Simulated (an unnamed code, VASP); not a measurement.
# W2C: VASP beside the unnamed code, part 2 of 2

Wanted: the spread between two codes on one cell, functional and k mesh. The cell is taken from a series of runs on this material, whose earlier steps may have relaxed, scaled, displaced or heated it; both programs get it as it stands.

VASP 6.6.1 and the unnamed code.

So far: The structure; the unnamed code: zone-centre phonons, PBE.

## Step 3: VASP: zone-centre phonons, PBE

Level of this step: PBE; plane waves and PAW (C, W) (VASP).

The same cell, functional, mesh and smearing now go to VASP, with its own data sets.

Lines of VASP's logs that name or quote its potential files are left out.

Input file INCAR:

```
SYSTEM = W2C
PREC = Accurate
ENCUT = 600
EDIFF = 1E-08
NELM = 120
ISMEAR = 1
SIGMA = 0.2
LREAL = .FALSE.
ALGO = Normal
GGA = PE
NBANDS = 14
LASPH = .TRUE.
LORBIT = 11
LWAVE = .FALSE.
LCHARG = .FALSE.
ISIF = 2
IBRION = 8
GGA_COMPAT = .FALSE.
NELMDL = -8
KPAR = 2
```

Input file POSCAR:

```
W2C
1.0
    3.0176247398      0.0000000000      0.0000000000
   -1.5088123699      2.6133396837      0.0000000000
    0.0000000000      0.0000000000     28.6000000000
C W
1 2
Direct
    0.0000000000      0.0000000000      0.3496503497
    0.3333333333      0.6666666667      0.3908617658
    0.6666666667      0.3333333333      0.3084389336
```

Input file KPOINTS:

```
Automatic mesh
0
Gamma
18 18 1
0 0 0
```

PAW data sets: C and W (PBE family, release 64).

Launch:

```console
$ mpirun -np 2 vasp_std
```

Numbers of over 12 decimals in the logs are rounded to 6 here.

Log:

```text
[banner, memory and clock lines left out]
running    2 mpi-ranks, on    1 nodes
 distrk:  each k-point on    1 cores,    2 groups
 distr:  one band on    1 cores,    1 groups

 POSCAR found type information on POSCAR C W
 POSCAR found :  2 types and       3 ions
 LDA part: xc-table for (Slater+PW92), standard interpolation
 POSCAR, INCAR and KPOINTS ok, starting setup
 FFT: planning ... GRIDC
 FFT: planning ... GRID_SOFT
 FFT: planning ... GRID
 WAVECAR not read
 entering main loop
       N       E                     dE             d eps       ncg     rms          rms(c)
DAV:   1     0.107287387327E+03    0.10729E+03   -0.55373E+03  1036   0.913E+02
DAV:   2    -0.225003934115E+02   -0.12979E+03   -0.12439E+03  1874   0.176E+02
DAV:   3    -0.362979228296E+02   -0.13798E+02   -0.13388E+02  1444   0.685E+01
DAV:   4    -0.367816435697E+02   -0.48372E+00   -0.47853E+00  1500   0.150E+01
DAV:   5    -0.367990410720E+02   -0.17398E-01   -0.17387E-01  1576   0.240E+00
DAV:   6    -0.367994649409E+02   -0.42387E-03   -0.42379E-03  1568   0.325E-01
DAV:   7    -0.367994696185E+02   -0.46775E-05   -0.46772E-05  1600   0.323E-02
DAV:   8    -0.367994696979E+02   -0.79419E-07   -0.79319E-07  1556   0.336E-03    0.368E+01
DAV:   9    -0.322309649219E+02    0.45685E+01   -0.20789E+01  1294   0.265E+01    0.131E+01
DAV:  10    -0.320540224991E+02    0.17694E+00   -0.16073E+00  1340   0.951E+00    0.558E+00
DAV:  11    -0.320219647605E+02    0.32058E-01   -0.17642E-01  1422   0.270E+00    0.474E-01
DAV:  12    -0.320165903770E+02    0.53744E-02   -0.20863E-02  1462   0.878E-01    0.177E-01
DAV:  13    -0.320160635950E+02    0.52678E-03   -0.33881E-03  1450   0.384E-01    0.125E-01
DAV:  14    -0.320160251192E+02    0.38476E-04   -0.17752E-04  1450   0.102E-01    0.581E-02
[...]
DAV:  21    -0.320162436275E+02   -0.96679E-05   -0.39993E-07  1348   0.194E-03    0.292E-04
DAV:  22    -0.320162474001E+02   -0.37726E-05   -0.71818E-08  1296   0.635E-04    0.485E-04
DAV:  23    -0.320162505817E+02   -0.31815E-05   -0.70566E-08  1220   0.581E-04    0.178E-04
DAV:  24    -0.320162520589E+02   -0.14773E-05   -0.41710E-08  1180   0.386E-04    0.908E-05
DAV:  25    -0.320162524104E+02   -0.35144E-06   -0.52382E-09  1098   0.178E-04    0.563E-05
DAV:  26    -0.320162525349E+02   -0.12459E-06   -0.26402E-09   984   0.122E-04    0.171E-05
DAV:  27    -0.320162525478E+02   -0.12843E-07   -0.24476E-10   962   0.514E-05    0.677E-06
DAV:  28    -0.320162525556E+02   -0.77866E-08   -0.11808E-10   932   0.348E-05
   1 F= -.32016253E+02 E0= -.32017572E+02  d E =0.395802E-02
 Linear response reoptimize wavefunctions to high precision
DAV:   1    -0.320162525555E+02    0.10823E-09   -0.42759E-14  1028   0.174E-05
DAV:   2    -0.320162525555E+02    0.18190E-11    0.23295E-11   854   0.772E-06
 Linear response DOF=           4
 Linear response progress:
  Degree of freedom:   1/  4
       N       E                     dE             d eps       ncg     rms          rms(c)
RMM:   1    -0.117171062639E+00   -0.11717E+00    0.12552E-01  6284   0.214E+00
RMM:   2    -0.117766128659E+00   -0.59507E-03   -0.53926E-03  4064   0.576E-01    0.286E-01
RMM:   3    -0.118112094509E+00   -0.34597E-03   -0.85507E-04  4068   0.180E-01    0.155E-01
RMM:   4    -0.119122845487E+00   -0.10108E-02   -0.75608E-04  3965   0.154E-01    0.211E-02
RMM:   5    -0.118961319974E+00    0.16153E-03   -0.39083E-05  4161   0.422E-02    0.318E-03
RMM:   6    -0.118975415032E+00   -0.14095E-04   -0.27516E-06  4662   0.816E-03    0.128E-03
RMM:   7    -0.118959935544E+00    0.15479E-04   -0.25459E-07  4230   0.313E-03    0.458E-04
RMM:   8    -0.118966187231E+00   -0.62517E-05   -0.20876E-08  4344   0.113E-03    0.900E-05
RMM:   9    -0.118965657284E+00    0.52995E-06    0.69381E-08  4634   0.342E-04    0.220E-05
RMM:  10    -0.118965912978E+00   -0.25569E-06    0.42584E-08  4797   0.117E-04    0.839E-06
RMM:  11    -0.118965889962E+00    0.23016E-07    0.30918E-08  4691   0.550E-05    0.383E-06
RMM:  12    -0.118965889808E+00    0.15396E-09   -0.11114E-08  4746   0.345E-05    0.153E-06
 first order change of Fermi-energy   0.15327E-02
 force on displaced ion       1 direction 1 : -18.782   0.000   0.000
 Linear response progress:
  Degree of freedom:   2/  4
       N       E                     dE             d eps       ncg     rms          rms(c)
RMM:   1    -0.139106987508E+00   -0.13911E+00    0.17756E-01  2480   0.222E+00
RMM:   2    -0.142158680787E+00   -0.30517E-02   -0.48945E-03  1663   0.564E-01    0.570E-01
RMM:   3    -0.143250522271E+00   -0.10918E-02   -0.27996E-03  1704   0.293E-01    0.461E-01
RMM:   4    -0.145283352515E+00   -0.20328E-02   -0.44527E-03  1941   0.300E-01    0.281E-01
RMM:   5    -0.143100766121E+00    0.21826E-02   -0.18858E-03  1695   0.223E-01    0.271E-02
RMM:   6    -0.142889888438E+00    0.21088E-03   -0.73682E-05  1685   0.497E-02    0.104E-02
RMM:   7    -0.142868014598E+00    0.21874E-04   -0.39300E-06  1851   0.105E-02    0.284E-03
RMM:   8    -0.142855855319E+00    0.12159E-04   -0.33306E-07  1810   0.300E-03    0.803E-04
RMM:   9    -0.142853702668E+00    0.21527E-05   -0.50876E-07  1878   0.841E-04    0.255E-04
RMM:  10    -0.142854597327E+00   -0.89466E-06   -0.19332E-08  1754   0.344E-04    0.661E-05
RMM:  11    -0.142854530755E+00    0.66573E-07    0.91997E-08  1869   0.139E-04    0.458E-05
RMM:  12    -0.142854466616E+00    0.64138E-07    0.14546E-07  1782   0.104E-04    0.286E-05
RMM:  13    -0.142854446704E+00    0.19913E-07    0.85327E-08  1879   0.589E-05    0.186E-05
RMM:  14    -0.142854463913E+00   -0.17209E-07    0.69708E-08  1888   0.357E-05    0.620E-06
RMM:  15    -0.142854468222E+00   -0.43095E-08   -0.92084E-09  1922   0.399E-05    0.378E-06
 first order change of Fermi-energy  -0.41424E-02
 force on displaced ion       1 direction 3 :   0.000  -0.000 -19.190
 Linear response progress:
  Degree of freedom:   3/  4
       N       E                     dE             d eps       ncg     rms          rms(c)
RMM:   1    -0.111742317643E+00   -0.11174E+00   -0.99536E-02  8246   0.193E+00
RMM:   2    -0.109515130759E+00    0.22272E-02   -0.37958E-03  7039   0.390E-01    0.217E-01
RMM:   3    -0.108727716777E+00    0.78741E-03   -0.50989E-04  7529   0.124E-01    0.131E-01
RMM:   4    -0.108326038131E+00    0.40168E-03   -0.48840E-04  7359   0.133E-01    0.156E-02
RMM:   5    -0.108357410380E+00   -0.31372E-04   -0.13962E-05  8269   0.201E-02    0.363E-03
RMM:   6    -0.108362797479E+00   -0.53871E-05   -0.10259E-06  8020   0.501E-03    0.108E-03
RMM:   7    -0.108362202552E+00    0.59493E-06   -0.18161E-07  8376   0.164E-03    0.985E-04
RMM:   8    -0.108360550229E+00    0.16523E-05   -0.14165E-07  8029   0.867E-04    0.161E-04
RMM:   9    -0.108359818221E+00    0.73201E-06   -0.62902E-08  8605   0.305E-04    0.429E-05
RMM:  10    -0.108359813354E+00    0.48674E-08   -0.26028E-08  8254   0.124E-04    0.107E-05
 first order change of Fermi-energy   0.25240E-03
 force on displaced ion       2 direction 1 :  -9.633   0.001   0.001
 Linear response progress:
  Degree of freedom:   4/  4
       N       E                     dE             d eps       ncg     rms          rms(c)
RMM:   1    -0.157944723598E+00   -0.15794E+00   -0.10572E-01  1797   0.194E+00
RMM:   2    -0.155145326144E+00    0.27994E-02   -0.43855E-03  1619   0.406E-01    0.541E-01
RMM:   3    -0.154885854758E+00    0.25947E-03   -0.11437E-03  1734   0.172E-01    0.302E-01
RMM:   4    -0.157187224240E+00   -0.23014E-02   -0.25304E-03  2051   0.244E-01    0.274E-01
RMM:   5    -0.154910930145E+00    0.22763E-02   -0.13334E-03  1912   0.163E-01    0.560E-02
RMM:   6    -0.154954107912E+00   -0.43178E-04   -0.30776E-05  1775   0.302E-02    0.109E-02
RMM:   7    -0.154904024936E+00    0.50083E-04   -0.59127E-06  1707   0.160E-02    0.295E-03
RMM:   8    -0.154901863270E+00    0.21617E-05   -0.47119E-07  1856   0.308E-03    0.133E-03
RMM:   9    -0.154899411742E+00    0.24515E-05   -0.92370E-08  1793   0.119E-03    0.279E-04
RMM:  10    -0.154898767231E+00    0.64451E-06   -0.96526E-08  1908   0.452E-04    0.883E-05
RMM:  11    -0.154898537523E+00    0.22971E-06    0.31160E-08  1793   0.224E-04    0.489E-05
RMM:  12    -0.154898829420E+00   -0.29190E-06    0.29437E-08  1892   0.187E-04    0.315E-05
RMM:  13    -0.154898869187E+00   -0.39767E-07    0.18774E-07  1914   0.138E-04    0.234E-05
RMM:  14    -0.154898974790E+00   -0.10560E-06   -0.73003E-08  1929   0.110E-04    0.735E-06
RMM:  15    -0.154898959695E+00    0.15094E-07    0.10924E-08  1930   0.495E-05    0.398E-06
RMM:  16    -0.154898961084E+00   -0.13889E-08   -0.56010E-08  1936   0.270E-05    0.254E-06
 first order change of Fermi-energy  -0.79894E+00
 force on displaced ion       2 direction 3 :  -0.000   0.000 -13.831
 Linear response finished
```

OUTCAR, selected parts (step 3):

```text
ion  position               nearest neighbor table
   1  0.000  0.000  0.350-   2 2.10   3 2.10   2 2.10   3 2.10   3 2.10   2 2.10
   2  0.333  0.667  0.391-   1 2.10   1 2.10   1 2.10   3 2.93   3 2.93   3 2.93
   3  0.667  0.333  0.308-   1 2.10   1 2.10   1 2.10   2 2.93   2 2.93   2 2.93

  LATTYP: Found a hexagonal cell.
 ALAT       =     3.0176247398
 C/A-ratio  =     9.4776529443

 Subroutine GETGRP returns: Found 12 space group operations
 (whereof  6 operations were pure point group operations)

The static configuration has the point symmetry C_3v.
 The point group associated with its full space group is D_3d.

 Found     37 irreducible k-points:

   k-points           NKPTS =     37   k-points in BZ     NKDIM =     37   number of bands    NBANDS=     14

   dimension x,y,z NGX =    24 NGY =   24 NGZ =  240
   dimension x,y,z NGXF=    48 NGYF=   48 NGZF=  480

   ENCUT  =  600.0 eV  44.10 Ry    6.64 a.u.   6.03  6.03 57.12*2*pi/ulx,y,z

   NELECT =      16.0000    total number of electrons

 k-points in reciprocal lattice and weights: Automatic mesh
   0.00000000  0.00000000  0.00000000       0.003
   0.05555556  0.00000000  0.00000000       0.019
   0.11111111  0.00000000  0.00000000       0.019
   0.16666667  0.00000000  0.00000000       0.019
   0.22222222  0.00000000  0.00000000       0.019
   0.27777778  0.00000000  0.00000000       0.019
   0.33333333  0.00000000  0.00000000       0.019
   0.38888889  0.00000000  0.00000000       0.019
   0.44444444  0.00000000  0.00000000       0.019
[...]
0.33333333  0.27777778  0.00000000       0.037
   0.33333333  0.33333333  0.00000000       0.006

 average (electrostatic) potential at core
       1 -58.7954       2 -49.1046       3 -49.1046

  Total       -2.4788095     -2.4788095     -0.1791148      0.0000000      0.0000000     -0.0000000
  in kB      -17.6086718    -17.6086718     -1.2723743      0.0000000      0.0000000     -0.0000000
  external PRESSURE =     -12.1632393 kB  Pullay stress =       0.0000000 kB

  energy-cutoff  :      600.00
  volume of cell :      225.54
      direct lattice vectors                 reciprocal lattice vectors
     3.017624740  0.000000000  0.000000000     0.331386467  0.191326066  0.000000000
    -1.508812370  2.613339684  0.000000000     0.000000000  0.382652131  0.000000000
     0.000000000  0.000000000 28.600000000     0.000000000  0.000000000  0.034965035

 POSITION                                       TOTAL-FORCE (eV/Angst)
 -----------------------------------------------------------------------------------
      0.00000      0.00000     10.00000        -0.000000      0.000000     -0.000000
     -0.00000      1.74223     11.17865         0.000000     -0.000000     -0.066409
      1.50881      0.87111      8.82135        -0.000000      0.000000      0.066409
 -----------------------------------------------------------------------------------
    total drift:                               -0.000000     -0.000000      0.000007

 Eigenvectors and eigenvalues of the dynamical matrix
 ----------------------------------------------------

   1 f  =   20.080004 THz   126.166383 2PiTHz  669.796821 cm-1    83.044184 meV
             X         Y         Z           dx          dy          dz
      0.000000  0.000000 10.000000     0.000000    0.000000    0.984099
     -0.000000  1.742226 11.178647    -0.000000   -0.000000   -0.125599
      1.508812  0.871113  8.821354    -0.000000   -0.000000   -0.125599

   2 f  =   19.866197 THz   124.822996 2PiTHz  662.664999 cm-1    82.159952 meV
             X         Y         Z           dx          dy          dz
      0.000000  0.000000 10.000000     0.984058    0.000000   -0.000000
     -0.000000  1.742226 11.178647    -0.125757   -0.000000    0.000000
      1.508812  0.871113  8.821354    -0.125757   -0.000000    0.000000

   3 f  =   19.866197 THz   124.822996 2PiTHz  662.664999 cm-1    82.159952 meV
             X         Y         Z           dx          dy          dz
      0.000000  0.000000 10.000000     0.000000   -0.984058    0.000000
     -0.000000  1.742226 11.178647    -0.000000    0.125757   -0.000000
      1.508812  0.871113  8.821354    -0.000000    0.125757   -0.000000

   4 f  =    4.904203 THz    30.814019 2PiTHz  163.586617 cm-1    20.282146 meV
             X         Y         Z           dx          dy          dz
      0.000000  0.000000 10.000000    -0.000000   -0.000000    0.000000
     -0.000000  1.742226 11.178647     0.000000    0.000000   -0.707107
      1.508812  0.871113  8.821354    -0.000000   -0.000000    0.707107

   5 f  =    3.623449 THz    22.766801 2PiTHz  120.865248 cm-1    14.985374 meV
             X         Y         Z           dx          dy          dz
      0.000000  0.000000 10.000000     0.000000    0.000000   -0.000000
     -0.000000  1.742226 11.178647     0.707107   -0.000032   -0.000000
      1.508812  0.871113  8.821354    -0.707107    0.000032   -0.000000

   6 f  =    3.623449 THz    22.766801 2PiTHz  120.865248 cm-1    14.985374 meV
             X         Y         Z           dx          dy          dz
      0.000000  0.000000 10.000000    -0.000000    0.000000    0.000000
     -0.000000  1.742226 11.178647     0.000032    0.707107    0.000000
      1.508812  0.871113  8.821354    -0.000032   -0.707107   -0.000000

   7 f/i=    0.000144 THz     0.000906 2PiTHz    0.004810 cm-1     0.000596 meV
             X         Y         Z           dx          dy          dz
      0.000000  0.000000 10.000000    -0.121501   -0.129873   -0.000000
     -0.000000  1.742226 11.178647    -0.475378   -0.508135   -0.000000
      1.508812  0.871113  8.821354    -0.475378   -0.508135   -0.000000

   8 f/i=    0.000144 THz     0.000906 2PiTHz    0.004810 cm-1     0.000596 meV
             X         Y         Z           dx          dy          dz
      0.000000  0.000000 10.000000    -0.129873    0.121501   -0.000000
     -0.000000  1.742226 11.178647    -0.508135    0.475378   -0.000000
      1.508812  0.871113  8.821354    -0.508135    0.475378   -0.000000

   9 f/i=    0.004699 THz     0.029527 2PiTHz    0.156756 cm-1     0.019435 meV
             X         Y         Z           dx          dy          dz
      0.000000  0.000000 10.000000     0.000000   -0.000000   -0.177623
     -0.000000  1.742226 11.178647     0.000000   -0.000000   -0.695863
      1.508812  0.871113  8.821354     0.000000   -0.000000   -0.695863

 ELASTIC MODULI CONTR FROM IONIC RELAXATION (kBar)
 Direction    XX          YY          ZZ          XY          YZ          ZX
 --------------------------------------------------------------------------------
 XX        -464.1562   -461.6193   -407.7570      0.0000     10.6107     -0.0000
 YY        -461.6193   -464.1562   -407.7570      0.0000    -10.6107     -0.0000
 ZZ        -407.7570   -407.7570   -359.1924      0.0000      0.0000     -0.0000
 XY           0.0000      0.0000      0.0000     -1.2684      0.0000     15.1234
 YZ          10.6107    -10.6107      0.0000      0.0000    -88.7608     -0.0000
 ZX          -0.0000     -0.0000     -0.0000     15.1234     -0.0000   -180.3142
 --------------------------------------------------------------------------------
```

The data set W keeps the semicore shell frozen, which is cheaper and a little less accurate.

## Step 4: Comparison

Known differences besides the potentials themselves: the unnamed code cuts the interaction across the vacuum, VASP repeats the sheet without a dipole correction; the data sets hold 32 valence electrons in the unnamed code (on its PAW soft_1 files) and 16 in VASP; the cutoff is 420 eV in the unnamed code and 600 eV in VASP. Total energies have different zeros and are not compared.

Compared:

| quantity | unnamed code | VASP | difference |
| --- | --- | --- | --- |
| optical mode 1 to 2 (cm⁻¹) | 120.1 | 120.9 | -0.60 % |
| optical mode 3 (cm⁻¹) | 162.6 | 163.6 | -0.58 % |
| optical mode 4 to 5 (cm⁻¹) | 649.9 | 662.7 | -1.93 % |
| optical mode 6 (cm⁻¹) | 656.0 | 669.8 | -2.05 % |

Modes are paired by rising frequency, not by their patterns, so a pair may set unlike modes beside each other; they are those without the splitting of longitudinal modes. Where the cell holds vacuum, a pressure given here is an average over it and none of the material.

## Step 5: Outcome

* r.m.s. difference of the optical zone-centre modes, each program's sorted by frequency (zone-centre phonons, PBE): 9.3 cm⁻¹
* difference in optical mode 6 (zone-centre phonons, PBE): -2.1 %

What this shows: The r.m.s. difference of the optical zone-centre modes, each program's sorted by frequency is 9.3 cm⁻¹ (zone-centre phonons, PBE). The data sets hold unlike numbers of valence electrons (32 in the unnamed code and 16 in VASP), so part of the differences may come from the potentials. Among the rows given in per cent, the largest difference of the zone-centre phonons, PBE pair is in optical mode 6, -2.1 %. Such differences can come from data sets, numerical settings and the points named under the comparisons, not from the functional's error against experiment.

[Lines on the potential files, build, host, timing and source positions are cut from VASP's logs without a mark.]

[Logs are printed without paths, hosts, clocks, repeated set-up lines and the standing remarks that a program may print on its own settings, such as how far it seeks lower states.]

[Hosts, paths, dates, database ids (printed as entryN), source tags and the programs' standing remarks are cut or masked in the printed files.]

[VASP runs that did not converge can be left out without a line of their own.]
